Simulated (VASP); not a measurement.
C is taken in the hexagonal space group P6₃/mmc (No. 194), Pearson symbol hP4. Cell: a = b = 2.461 Å, c = 7.193 Å, α = β = 90.00°, γ = 120.00°. C1 on 2b is surrounded by 3 C at 1.421 Å (trigonal planar). C2 on 2c sees 3 C at 1.421 Å (trigonal planar). (Neighbours: up to the widest gap in distance over summed covalent radii, below 1.35, at either atom.)

These are PBEsol GGA, VASP's PBE PAW potentials (set 64) (plane waves; VASP 6.6.1) values and carry that method's errors. Run with 600 eV cut-off, 10×10×4 Γ-centred mesh, Gaussian smearing of 0.050 eV, potentials C.

Without a dispersion term in the relaxation, distances and binding between the weakly bound layers, chains or molecules are unreliable, and so is what depends on them.

Each relaxation starts from this cell; other phases were not tried.

Problem. The cell is relaxed at 10 GPa. What happens?

Solution. The volume per atom goes from 9.44 to 7.62 Å³ (-19.2 %), and the cell becomes a = 2.4419 Å, b = 2.4419 Å, c = 5.9037 Å, α = 90.00°, β = 90.00°, γ = 120.00°, space group P6_3/mmc.

Problem. The cell is relaxed at 20 GPa. What happens?

Solution. The volume per atom goes from 9.44 to 7.06 Å³ (-25.2 %), and the cell becomes a = b = 2.4271 Å, c = 5.5345 Å, α = β = 90.00°, γ = 120.00°, space group P6_3/mmc.

Failed runs are left out, and for metals the shear rows, which the mesh's noise covers.

The compound is C in the graphite structure.
